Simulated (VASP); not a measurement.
Computed with PBE GGA with D3 dispersion (Becke-Johnson damping), VASP's PBE PAW potentials (set 64) (plane waves; VASP 6.6.1).

Gaps are without spin-orbit coupling.

volume per atom: 22.84 Å³/atom
band gap (over mesh and band path): 0.44 eV
smallest direct gap (over mesh and band path): 0.44 eV
Hill bulk modulus: 685 kbar
Hill shear modulus: 42.5 GPa

### Question
Which relaxed crystal gives these values?
A) GaAs, F-43m (216)
B) SrTe, Fm-3m (225)
C) SrTiO3, Pm-3m (221)
D) MoS2, P6_3/mmc (194)

### Answer
A, GaAs, F-43m (216)
